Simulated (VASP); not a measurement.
# BeSnP2 (CuAu-ordered zincblende type (invented)) (P-4m2) in VASP: further runs

The runs below take BeSnP2 (CuAu-ordered zincblende type (invented)) through single point, relaxation of the atoms, with PBE.

All numbers are computed with VASP 6.6.1; they aren't measurements. Logs are shortened: lines on timing, memory, paths and dates and some standing lists are left out, and cuts for length are marked.

## Step 1: The cell of the first run

Symmetry: P-4m2, No. 115, tetragonal system. Conventional cell: a = 3.898 Å, b = 3.898 Å, c = 5.432 Å, α = 90.00°, β = 90.00°, γ = 90.00°. Within 3.0 Å of Be (site symmetry -4m2) lie 4 P at 2.24 Å. Within 3.3 Å of Sn (site symmetry -4m2) lie 4 P at 2.53 Å. P (site symmetry 2mm) has 2 Be at 2.24 Å and 2 Sn at 2.53 Å within 3.0 Å.

## Step 2: Single point, PBE (strain hydro of +0.005, then relaxed in part)

File INCAR:

```
SYSTEM = BeSnP2
PREC = Accurate
ENCUT = 520
EDIFF = 1E-6
ISMEAR = 0
SIGMA = 0.01
LREAL = .FALSE.
LASPH = .TRUE.
NELM = 60
ALGO = Normal
ISIF = 2
LWAVE = .FALSE.
LCHARG = .FALSE.
GGA = PE
NBANDS = 21
```

File KPOINTS:

```
regular mesh
0
G
  6 6 6
  0 0 0
```

File POSCAR:

```
BeSnP2
1.0
    3.8978781978      0.0000000000      0.0000000000
    0.0000000000      3.8978781978      0.0000000000
    0.0000000000      0.0000000000      5.4315776313
Be Sn P
1 1 2
Direct
    0.0000000000      0.0000000000      0.0000000000
    0.5000000000      0.5000000000      0.5000000000
    0.0000000000      0.5000000000      0.2019360875
    0.5000000000      0.0000000000      0.7980639125
```

Potentials or basis: VASP PAW PBE potentials, release 64 (Be, Sn_d, P).

Command:

```
> cat potpaw_PBE.64/Be/POTCAR potpaw_PBE.64/Sn_d/POTCAR potpaw_PBE.64/P/POTCAR > POTCAR
> mpirun -np 1 vasp_std > vasp.out
```

OUTCAR:

```text
SYSTEM = BeSnP2
   PREC = Accurate
   ENCUT = 520
   EDIFF = 1E-6
   ISMEAR = 0
   LREAL = .FALSE.
   LASPH = .TRUE.
   NELM = 60
   ISIF = 2
   GGA = PE

 ion  position               nearest neighbor table
   1  0.000  0.000  0.000-   3 2.24   4 2.24   3 2.24   4 2.24
   2  0.500  0.500  0.500-   3 2.53   4 2.53   4 2.53   3 2.53
   3  0.000  0.500  0.202-   1 2.24   1 2.24   2 2.53   2 2.53
   4  0.500  0.000  0.798-   1 2.24   1 2.24   2 2.53   2 2.53

  LATTYP: Found a simple tetragonal cell.
 ALAT       =     3.8978781978
 C/A-ratio  =     1.3934703333

  Lattice vectors:

 A1 = (   3.8978781978,   0.0000000000,   0.0000000000)
 A2 = (   0.0000000000,   3.8978781978,   0.0000000000)
 A3 = (   0.0000000000,   0.0000000000,   5.4315776313)

Analysis of symmetry for initial positions (statically):
=====================================================================
 Subroutine PRICEL returns:
 Original cell was already a primitive cell.

 Routine SETGRP: Setting up the symmetry group for a
 simple tetragonal supercell.

 Subroutine GETGRP returns: Found  8 space group operations
 (whereof  8 operations were pure point group operations)
 out of a pool of 16 trial point group operations.

The static configuration has the point symmetry D_2d.

Analysis of symmetry for dynamics (positions and initial velocities):
=====================================================================
 Subroutine PRICEL returns:
 Original cell was already a primitive cell.

 Routine SETGRP: Setting up the symmetry group for a
 simple tetragonal supercell.

 Subroutine GETGRP returns: Found  8 space group operations
 (whereof  8 operations were pure point group operations)
 out of a pool of 16 trial point group operations.

The dynamic configuration has the point symmetry D_2d.

 Subroutine INISYM returns: Found  8 space group operations
 (whereof  8 operations are pure point group operations),
 and found     1 'primitive' translations

----------------------------------------------------------------------------------------

                                     Primitive cell

  volume of cell :      82.5244

  direct lattice vectors                    reciprocal lattice vectors
     3.897878198  0.000000000  0.000000000     0.256549833  0.000000000  0.000000000
     0.000000000  3.897878198  0.000000000     0.000000000  0.256549833  0.000000000
     0.000000000  0.000000000  5.431577631     0.000000000  0.000000000  0.184108572

  length of vectors
     3.897878198  3.897878198  5.431577631     0.256549833  0.256549833  0.184108572

  position of ions in fractional coordinates (direct lattice)
     0.000000000  0.000000000  0.000000000
     0.500000000  0.500000000  0.500000000
     0.000000000  0.500000000  0.201936088
     0.500000000  0.000000000  0.798063912

  ion indices of the primitive-cell ions
   primitive index   ion index
                 1           1
                 2           2
                 3           3
                 4           4

----------------------------------------------------------------------------------------

 KPOINTS: regular mesh

Automatic generation of k-mesh.
 Grid dimensions read from file:
 generate k-points for:    6    6    6

 Generating k-lattice:

  Cartesian coordinates                     Fractional coordinates (reciprocal lattice)
     0.042758305  0.000000000  0.000000000     0.166666667  0.000000000  0.000000000
     0.000000000  0.042758305  0.000000000     0.000000000  0.166666667  0.000000000
     0.000000000  0.000000000  0.030684762     0.000000000  0.000000000  0.166666667

  Length of vectors
     0.042758305  0.042758305  0.030684762

  Shift w.r.t. Gamma in fractional coordinates (k-lattice)
     0.000000000  0.000000000  0.000000000

 Subroutine IBZKPT returns following result:
 ===========================================

 Found     40 irreducible k-points:

 Following reciprocal coordinates:
            Coordinates               Weight
  0.000000  0.000000  0.000000      1.000000
  0.166667  0.000000  0.000000      4.000000
  0.333333  0.000000  0.000000      4.000000
  0.500000  0.000000  0.000000      2.000000
  0.166667  0.166667  0.000000      4.000000
  0.333333  0.166667  0.000000      8.000000
[... 16 lines left out ...]
  0.333333  0.000000  0.333333      8.000000
  0.500000  0.000000  0.333333      4.000000
 [... further k-points ...]
   k-points           NKPTS =     40   k-points in BZ     NKDIM =     40   number of bands    NBANDS=     21
   number of dos      NEDOS =    301   number of ions     NIONS =      4
   total plane-waves  NPLWV =  36000
   dimension x,y,z NGX =    30 NGY =   30 NGZ =   40
   dimension x,y,z NGXF=    60 NGYF=   60 NGZF=   80
   ions per type =               1   1   2
   NGX,Y,Z   is equivalent  to a cutoff of  12.80, 12.80, 12.24 a.u.
   NGXF,Y,Z  is equivalent  to a cutoff of  25.59, 25.59, 24.49 a.u.
 SYSTEM =  BeSnP2
   PREC   = accura    normal or accurate (medium, high low for compatibility)
   ISTART =      0    job   : 0-new  1-cont  2-samecut
   ICHARG =      2    charge: 1-file 2-atom 10-const
   ISPIN  =      1    spin polarized calculation?
   LNONCOLLINEAR =      F non collinear calculations
   LSORBIT =      F    spin-orbit coupling
   LASPH  =      T    aspherical Exc in radial PAW
   ENCUT  =  520.0 eV  38.22 Ry    6.18 a.u.   7.25  7.25 10.10*2*pi/ulx,y,z
   NELM   =     60;   NELMIN=  2; NELMDL= -5     # of ELM steps
   EDIFF  = 0.1E-05   stopping-criterion for ELM
   LREAL  =      F    real-space projection
   EDIFFG = 0.1E-04   stopping-criterion for IOM
   NSW    =      0    number of steps for IOM
   IBRION =     -1    ionic relax: 0-MD 1-quasi-New 2-CG
   NFREE  =      0    steps in history (QN), initial steepest desc. (CG)
   ISIF   =      2    stress and relaxation
   ISYM   =      2    0-nonsym 1-usesym 2-fastsym
   POTIM  = 0.5000    time-step for ionic-motion
   TEBEG  =    0.0;   TEEND  =   0.0 temperature during run
   PSTRESS=    0.0 pullay stress
   NELECT =      26.0000    total number of electrons
   NUPDOWN=      -1.0000    fix difference up-down
   EMIN   =  10.00;   EMAX   =-10.00  energy-range for DOS
   EFERMI =   0.00;   METHOD = LEGACY
   ISMEAR =     0;   SIGMA  =   0.01  broadening in eV -4-tet -1-fermi 0-gaus
   EFERMI_NEDOS =   21; number of points for ismear=-14 and -15
   IALGO  =     38    algorithm
   IMIX   =      4    mixing-type and parameters
     AMIX     =   0.40;   BMIX     =  1.00
     AMIX_MAG =   1.60;   BMIX_MAG =  1.00
  volume/ion in A,a.u.               =      20.63       139.23
  Fermi-wavevector in a.u.,A,eV,Ry     =   1.113966  2.105090 16.883732  1.240919
  Thomas-Fermi vector in A             =   2.250556
   LORBIT       =      0    0 simple, 1 ext, 2 COOP (PROOUT), +10 PAW based schemes
   GGA     = PE    functional components
   LHFCALC =     F    Hartree Fock is set to
   AEXX    =    0.0000 exact exchange contribution
   IVDW    =     0    specifies the selected vdW correction
   LEPSILON=     F    determine dielectric tensor
   LRPA    =     F    only Hartree local field effects (RPA)
 non-spin polarized calculation
 Gauss-broadening in eV      SIGMA  =   0.01
  energy-cutoff  :      520.00
  volume of cell :       82.52
 maximum number of plane-waves:      2242
 NGX is ok and might be reduce to    30
   NGX = 15   NGY = 15   NGZ = 21

 number of electron      25.9999996 magnetization

 Free energy of the ion-electron system (eV)
  ---------------------------------------------------
  ext. energy  EPLUGINS =         0.00000000
  ---------------------------------------------------
  free energy    TOTEN  =       -19.23430629 eV

  energy without entropy =      -19.23430629  energy(sigma->0) =      -19.23430629

 E-fermi :   5.3387     XC(G=0):  -9.4297

 val. band max:        5.2636939794   @ k =   0.0000   0.0000   0.0000
 cond. band min:       5.7264826165   @ k =   0.5000   0.5000   0.0000
 fundamental gap:      0.4627886371
 Fermi energy:         5.3386590168

 k-point     1 :       0.0000    0.0000    0.0000
  band No.  band energies     occupation
      1     -16.1446      2.00000
      2     -16.0857      2.00000
      3     -16.0857      2.00000
      4     -16.0504      2.00000
      5     -16.0480      2.00000
      6      -6.9662      2.00000
[... 13 lines left out ...]
     20      14.4426      0.00000
     21      14.5500      0.00000

 k-point     2 :       0.1667    0.0000    0.0000
  band No.  band energies     occupation
      1     -16.1363      2.00000
      2     -16.0914      2.00000
      3     -16.0854      2.00000
      4     -16.0506      2.00000
      5     -16.0474      2.00000
      6      -6.7569      2.00000
[... 13 lines left out ...]
     20      13.4919      0.00000
     21      13.9943      0.00000

 k-point     3 :       0.3333    0.0000    0.0000
  band No.  band energies     occupation
      1     -16.1209      2.00000
      2     -16.1030      2.00000
      3     -16.0847      2.00000
      4     -16.0560      2.00000
      5     -16.0399      2.00000
      6      -6.1775      2.00000
[... 13 lines left out ...]
     20      12.2454      0.00000
     21      13.1268      0.00000

 k-point     4 :       0.5000    0.0000    0.0000
  band No.  band energies     occupation
      1     -16.1120      2.00000
      2     -16.1109      2.00000
      3     -16.0843      2.00000
      4     -16.0587      2.00000
      5     -16.0354      2.00000
      6      -5.6133      2.00000
[... 13 lines left out ...]
     20      12.3628      0.00000
     21      12.9975      0.00000

 k-point     5 :       0.1667    0.1667    0.0000
  band No.  band energies     occupation
      1     -16.1280      2.00000
      2     -16.0919      2.00000
      3     -16.0896      2.00000
      4     -16.0535      2.00000
      5     -16.0449      2.00000
      6      -6.5479      2.00000
[... 13 lines left out ...]
     20      12.6395      0.00000
     21      12.7012      0.00000
[... 382 lines left out ...]
     20      11.9904      0.00000
     21      13.2127      0.00000

 k-point    22 :       0.1667    0.0000    0.3333
  band No.  band energies     occupation
      1     -16.1363      2.00000
      2     -16.0917      2.00000
      3     -16.0856      2.00000
      4     -16.0506      2.00000
      5     -16.0465      2.00000
      6      -6.3486      2.00000
[... 13 lines left out ...]
     20      12.1062      0.00000
     21      12.4146      0.00000

 k-point    23 :       0.3333    0.0000    0.3333
  band No.  band energies     occupation
      1     -16.1211      2.00000
      2     -16.1035      2.00000
      3     -16.0849      2.00000
      4     -16.0560      2.00000
      5     -16.0391      2.00000
      6      -5.8430      2.00000
[... 13 lines left out ...]
     20      12.3230      0.00000
     21      13.1207      0.00000

 k-point    24 :       0.5000    0.0000    0.3333
  band No.  band energies     occupation
      1     -16.1127      2.00000
      2     -16.1109      2.00000
      3     -16.0845      2.00000
      4     -16.0587      2.00000
      5     -16.0345      2.00000
      6      -5.4625      2.00000
[... 13 lines left out ...]
     20      13.2402      0.00000
     21      13.9623      0.00000

 [... further k-points ...]
[... 5 lines left out ...]
  --------------------------------------------------------------------------------------
  -------------------------------------------------------------------------------------
  Total       -0.6120410     -0.6120410     -0.6221174      0.0000000      0.0000000      0.0000000
  in kB      -11.8825202    -11.8825202    -12.0781503      0.0000000      0.0000000      0.0000000
  external PRESSURE =     -11.9477303 kB  Pullay stress =       0.0000000 kB

 VOLUME and BASIS-vectors are now :
 -----------------------------------------------------------------------------
  energy-cutoff  :      520.00
  volume of cell :       82.52
      direct lattice vectors                 reciprocal lattice vectors
     3.897878198  0.000000000  0.000000000     0.256549833  0.000000000  0.000000000
     0.000000000  3.897878198  0.000000000     0.000000000  0.256549833  0.000000000
     0.000000000  0.000000000  5.431577631     0.000000000  0.000000000  0.184108572

 POSITION                                       TOTAL-FORCE (eV/Angst)
 -----------------------------------------------------------------------------------
      0.00000      0.00000      0.00000        -0.000000      0.000000      0.000000
      1.94894      1.94894      2.71579        -0.000000     -0.000000      0.000000
      0.00000      1.94894      1.09683         0.000000      0.000000      0.018699
      1.94894      0.00000      4.33475         0.000000      0.000000     -0.018699
 -----------------------------------------------------------------------------------
    total drift:                                0.000000      0.000000      0.000000

  FREE ENERGIE OF THE ION-ELECTRON SYSTEM (eV)
  ---------------------------------------------------
  free  energy   TOTEN  =       -19.2343062913 eV

  energy  without entropy=      -19.2343062913  energy(sigma->0) =      -19.23430629
```

Run time: 60 s. Hardware: 1 thread of Intel Xeon Platinum 8259CL at 2.50GHz (Skylake/Cascade Lake), shared host; peak memory 0.22 GiB.

Results:

```
Free energy            : -19.2343 eV
Pressure               : -1.2 GPa
Largest force          : 0.019 eV/Å
Band gap on the k mesh : 0.46 eV (least direct gap 1.16 eV)
```

Forces in eV/Å, atoms in the order of the input:
```
Be   0.000  0.000  0.000
Sn   0.000  0.000  0.000
P    0.000  0.000  0.019
P    0.000  0.000 -0.019
```

Caveat: the cell differs from its parent crystal (strain hydro of +0.005, then relaxed in part); spin-orbit coupling is left out, which moves the levels of the heavy elements. A k mesh can miss the band edges.

## Step 3: Relaxation of the atoms, PBE (strain hydro of +0.005)

File INCAR:

```
PREC = Accurate
ENCUT = 520
EDIFF = 1E-6
ISMEAR = 0
SIGMA = 0.01
LREAL = False
LASPH = True
NELM = 60
ALGO = Normal
ISIF = 2
LWAVE = False
LCHARG = False
GGA = PE
IBRION = 2
NSW = 50
EDIFFG = -0.002
```

File KPOINTS:

```
regular mesh
0
Gamma
  6 6 6
```

POSCAR, as its differences from that of step 2:

```diff
@@ -10,3 +10,3 @@
     0.5000000000      0.5000000000      0.5000000000
-    0.0000000000      0.5000000000      0.2019360875
-    0.5000000000      0.0000000000      0.7980639125
+    0.0000000000      0.5000000000      0.2011685673
+    0.5000000000      0.0000000000      0.7988314327
```

Potentials or basis: VASP PAW PBE potentials, release 64 (Be, Sn_d, P).

Command:

```
> cat potpaw_PBE.64/Be/POTCAR potpaw_PBE.64/Sn_d/POTCAR potpaw_PBE.64/P/POTCAR > POTCAR
> mpirun -np 1 vasp_std > vasp.out
```

Wall time 86 s (1 thread of Intel Xeon Platinum 8259CL at 2.50GHz (Skylake/Cascade Lake), shared host); peak memory 0.22 GiB.

Results (log left out):

```
Free energy               : -19.2343 eV
Energy gained by relaxing : 0.1 meV/atom
Ionic steps               : 3
Pressure after relaxing   : -1.2 GPa
Band gap on the k mesh    : 0.47 eV (least direct gap 1.17 eV)
```

Step by step:
| step | energy change (eV) | largest force (eV/Å) | pressure (GPa) |
| --- | --- | --- | --- |
| 1 | 0.0000 | 0.0702 | -1.25 |
| 2 | -0.0003 | 0.0281 | -1.19 |
| 3 | -0.0004 | 0.0003 | -1.17 |

Final structure:
```yaml
crystal:
  lattice:
    - [3.89788, 0.00000, 0.00000]
    - [0.00000, 3.89788, 0.00000]
    - [0.00000, 0.00000, 5.43158]
  atoms:
    - { symbol: Be, position: [0.00000, 0.00000, 0.00000] }
    - { symbol: Sn, position: [0.50000, 0.50000, 0.50000] }
    - { symbol: P, position: [0.00000, 0.50000, 0.20221] }
    - { symbol: P, position: [0.50000, 0.00000, 0.79779] }
```

Levels at points of the mesh, in eV from the valence-band top:
```
           k point  band 11  band 12  band 13  band 14  band 15  band 16
(0.00, 0.00, 0.00)    -0.50     0.00     0.00     1.17     1.89     3.03
(0.50, 0.00, 0.00)    -2.98    -1.34    -1.31     2.86     3.55     4.16
(0.50, 0.50, 0.00)    -2.70    -2.70    -1.98     0.47     1.32     1.32
(0.00, 0.00, 0.50)    -1.98    -1.55    -1.55     2.08     2.08     3.80
(0.50, 0.00, 0.50)    -1.26    -1.18    -0.76     0.84     2.88     3.79
(0.50, 0.50, 0.50)    -3.51    -3.51    -2.68     3.86     4.34     4.34
```

Caveat: the cell differs from its parent crystal (strain hydro of +0.005); spin-orbit coupling is left out, which moves the levels of the heavy elements. A k mesh can miss the band edges.
